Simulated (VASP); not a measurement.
These are PBEsol GGA, VASP's PBE PAW potentials (set 64) (plane waves; VASP) values and carry that method's errors.

The input files of a VASP run:

**INCAR**
```
SYSTEM = Al2Cu2
PREC = Accurate
ENCUT = 400
EDIFF = 1E-7
NELM = 100
ALGO = Normal
LREAL = .FALSE.
LASPH = .TRUE.
ISMEAR = 0
SIGMA = 0.05
GGA = PS
LMAXMIX = 4
LWAVE = .FALSE.
LCHARG = .FALSE.
LORBIT = 11
ICHARG = 11
```

KPOINTS:
```
k-points along high-symmetry lines
12
Line-mode
Reciprocal
  0.000000   0.000000   0.000000 ! GAMMA
  0.000000   0.000000  -0.500000 ! T

  0.000000   0.000000  -0.500000 ! T
 -0.328125   0.328125  -0.500000 ! H_2

 -0.343750   0.328125  -0.187500 ! H_0
  0.000000   0.500000   0.500000 ! L

  0.000000   0.500000   0.500000 ! L
  0.000000   0.000000   0.000000 ! GAMMA

  0.000000   0.000000   0.000000 ! GAMMA
 -0.335938   0.335938   0.000000 ! S_0

 -0.335937   0.328125  -0.343750 ! S_2
 -0.500000   0.000000  -1.000000 ! F

 -0.500000   0.000000  -1.000000 ! F
  0.000000   0.000000   0.000000 ! GAMMA
```

**POSCAR**
```
Al2Cu2
1.0
  0.0000000000   1.9403579091   1.9403579091
  1.9403579091   0.0000000000   1.9403579091
  7.3600470423   7.3600470423   0.4013845942
Cu Al
2 2
Cart
  1.9682513757   1.9682513757   3.8528223518
  1.8121182939   1.8121182939   0.1282396150
  3.6038113068   3.6038113068   0.2769045111
  7.5366054052   7.5366054052   4.1055420499
```

POTCAR, in this order: Cu Al (PBE.64 set). Program: vasp_std. Read from the step before: CHGCAR.

Output

### OSZICAR
```
       N       E                     dE             d eps       ncg     rms          rms(c)
DAV:   1     0.141120962962E+03    0.14112E+03   -0.11002E+04  3024   0.176E+03
DAV:   2    -0.144340234591E+02   -0.15555E+03   -0.15057E+03  3028   0.308E+02
DAV:   3    -0.203121682602E+02   -0.58781E+01   -0.57658E+01  3886   0.865E+01
DAV:   4    -0.204128522473E+02   -0.10068E+00   -0.10045E+00  4294   0.973E+00
DAV:   5    -0.204147794196E+02   -0.19272E-02   -0.19270E-02  4190   0.123E+00
DAV:   6    -0.204148296172E+02   -0.50198E-04   -0.50196E-04  4316   0.171E-01
DAV:   7    -0.204148300740E+02   -0.45680E-06   -0.45720E-06  4306   0.209E-02
DAV:   8    -0.204148300808E+02   -0.67812E-08   -0.75976E-08  2908   0.253E-03
   1 F= -.20414830E+02 E0= -.20414310E+02  d E =-.104090E-02
```

**OUTCAR**
```
 val. band max:        7.9591287122   @ k =  -0.2386   0.2386  -0.5000

 cond. band min:       8.0515707699   @ k =  -0.2685   0.2685  -0.5000



 k-point     1 :       0.0000    0.0000    0.0000
  band No.  band energies     occupation
      1      -2.9265      2.00000
      2      -0.7873      2.00000
      3       0.3507      2.00000
      4       3.4672      2.00000
      5       4.7785      2.00000
      6       4.8984      2.00000
      7       4.8984      2.00000
      8       4.9502      2.00000
      9       4.9502      2.00000
     10       5.4978      2.00000
     11       5.4978      2.00000
     12       5.7825      2.00000
     13       5.7825      2.00000
     14       5.8917      2.00000
     15       8.1382      0.00585
     16      16.6756      0.00000
     17      18.2272      0.00000
     18      20.8700      0.00000

 k-point     2 :       0.0000    0.0000   -0.0455
  band No.  band energies     occupation
      1      -2.9239      2.00000
      2      -0.8116      2.00000
      3       0.3843      2.00000
      4       3.4608      2.00000
      5       4.7730      2.00000
      6       4.8984      2.00000
      7       4.8984      2.00000
      8       4.9503      2.00000
      9       4.9503      2.00000
     10       5.4978      2.00000
     11       5.4978      2.00000
     12       5.7826      2.00000
     13       5.7826      2.00000
     14       5.8562      2.00000
     15       8.1920      0.00002
     16      16.5290      0.00000
     17      18.3780      0.00000
     18      20.8932      0.00000

 k-point     3 :       0.0000    0.0000   -0.0909
  band No.  band energies     occupation
      1      -2.9162      2.00000
      2      -0.8767      2.00000
      3       0.4774      2.00000
      4       3.4408      2.00000
      5       4.7560      2.00000
      6       4.8985      2.00000
      7       4.8985      2.00000
      8       4.9503      2.00000
      9       4.9503      2.00000
     10       5.4978      2.00000
...
```

The density is held fixed in this step, so its total energy and stress have no physical meaning. The crystal is a metal: the valence and conduction band edges printed above are only the sampled levels nearest the Fermi level, at neighbouring k-points of the path, and don't mark a real gap.

The structure was generated: Al2Cu2 was put into an ordered model structure (R-3m), which need not be its known phase. It was relaxed first.
